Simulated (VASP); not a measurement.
Computed with r2SCAN meta-GGA, VASP's PBE PAW potentials (set 64) (plane waves; VASP).

VASP input:

### POSCAR
```
GdS
1
    0.0000000000     2.6744080550     2.7858417239
    2.6744080550     0.0000000000     2.7858417239
    2.6744080550     2.6744080550     0.0000000000
Gd S
1 1
Direct
  0.0000000000   0.0000000000   0.0000000000
  0.5000000000   0.5000000000   0.5000000000
```

### INCAR
```
LASPH = T
METAGGA = R2SCAN
LMIXTAU = T
ENCUT = 480
SIGMA = 0.1
LCHARG = F
EDIFF = 1E-7   ! SCF stop (eV)
LWAVE = F
SYSTEM = GdS
LREAL = F   ! projection in real space or not
PREC = Accurate
ISIF = 2
LMAXMIX = 6   ! l cut-off of mixed one-centre charges
NSW = 30
IBRION = 2   ! conjugate gradients
ALGO = Normal
ISMEAR = 1   ! Methfessel-Paxton
EDIFFG = -0.01   ! ionic stop
NELM = 100   ! most electronic steps
```

KPOINTS:
```
Automatic
0
G
  10 10 10
```

POTCAR, in this order: Gd_3 S (PBE.64 set). Program: vasp_std.

Output

File OSZICAR:
```
       N       E                     dE             d eps       ncg     rms          rms(c)
DAV:   1     0.153101930300E+02    0.15310E+02   -0.67358E+03  2244   0.115E+03
DAV:   2    -0.423301683453E+02   -0.57640E+02   -0.52320E+02  2773   0.222E+02
DAV:   3    -0.455279753598E+02   -0.31978E+01   -0.31012E+01  3030   0.402E+01
DAV:   4    -0.455889439893E+02   -0.60969E-01   -0.60374E-01  3085   0.516E+00
DAV:   5    -0.455905804034E+02   -0.16364E-02   -0.15466E-02  3048   0.605E-01    0.295E+01
DAV:   6    -0.430116016396E+02    0.25790E+01   -0.11749E+00  2646   0.108E+01    0.173E+01
DAV:   7    -0.430966356390E+02   -0.85034E-01   -0.49695E-01  2732   0.646E+00    0.302E+00
DAV:   8    -0.430429485576E+02    0.53687E-01   -0.35280E-01  2505   0.686E+00    0.990E-01
DAV:   9    -0.430401156070E+02    0.28330E-02   -0.24856E-01  2617   0.431E+00    0.151E+00
DAV:  10    -0.430789745176E+02   -0.38859E-01   -0.96350E-02  2566   0.280E+00    0.258E-01
DAV:  11    -0.430816569340E+02   -0.26824E-02   -0.15087E-03  2907   0.371E-01    0.223E-01
DAV:  12    -0.430824602789E+02   -0.80334E-03   -0.35215E-04  2645   0.198E-01    0.745E-02
DAV:  13    -0.430832296192E+02   -0.76934E-03   -0.52702E-04  2698   0.203E-01    0.235E-02
DAV:  14    -0.430832410816E+02   -0.11462E-04   -0.14662E-05  3041   0.380E-02    0.158E-02
DAV:  15    -0.430832515821E+02   -0.10501E-04   -0.22948E-06  2682   0.188E-02    0.152E-02
DAV:  16    -0.430832251198E+02    0.26462E-04   -0.22309E-05  2523   0.497E-02    0.602E-03
DAV:  17    -0.430832292857E+02   -0.41659E-05   -0.34326E-07  3034   0.684E-03    0.490E-03
DAV:  18    -0.430832284284E+02    0.85729E-06   -0.25891E-08  1605   0.169E-03    0.451E-03
DAV:  19    -0.430832332375E+02   -0.48090E-05   -0.62821E-07  2731   0.696E-03    0.214E-03
DAV:  20    -0.430832319753E+02    0.12621E-05   -0.15359E-07  2413   0.438E-03    0.218E-03
DAV:  21    -0.430832320291E+02   -0.53765E-07   -0.17425E-08  1386   0.116E-03
   1 F= -.43083232E+02 E0= -.43083279E+02  d E =-.430832E+02
```

OUTCAR:
```
------------------------ aborting loop because EDIFF is reached ----------------------------------------
  FORCE on cell =-STRESS in cart. coord.  units (eV):
  Direction    XX          YY          ZZ          XY          YZ          ZX
  --------------------------------------------------------------------------------------
  Total        3.5858990      3.5858990      0.5845329      0.0000000      0.0000000     -0.0000000
  in kB      144.1673312    144.1673312     23.5005360      0.0000000      0.0000000     -0.0000000
  external PRESSURE =     103.9450662 kB  Pullay stress =       0.0000000 kB
  volume of cell :       39.85
      direct lattice vectors                 reciprocal lattice vectors
     0.000000000  2.674408055  2.785841724    -0.186957259  0.186957259  0.179478969
     2.674408055  0.000000000  2.785841724     0.186957259 -0.186957259  0.179478969
     2.674408055  2.674408055  0.000000000     0.186957259  0.186957259 -0.179478969
 POSITION                                       TOTAL-FORCE (eV/Angst)
 -----------------------------------------------------------------------------------
      0.00000      0.00000      0.00000         0.000000     -0.000000      0.000000
      2.67441      2.67441      2.78584        -0.000000      0.000000      0.000000
 -----------------------------------------------------------------------------------
    total drift:                                0.000000      0.000000      0.000000
  FREE ENERGIE OF THE ION-ELECTRON SYSTEM (eV)
  ---------------------------------------------------
  free  energy   TOTEN  =       -43.0832320291 eV

  energy  without entropy=      -43.0833725675  energy(sigma->0) =      -43.08327888

 reached required accuracy - stopping structural energy minimisation
```
(Selected blocks of OUTCAR.)

The 4f electrons are frozen in the core of the lanthanide potential, so 4f levels, which can set the real gap, and their magnetism are missing.

The structure comes from a computed database's GdS entry (Fm-3m); how it stands against other phases isn't given here. This cell was strained or had an atom moved on purpose. The electron count is odd and the run is not spin-polarised, which forces a metal.
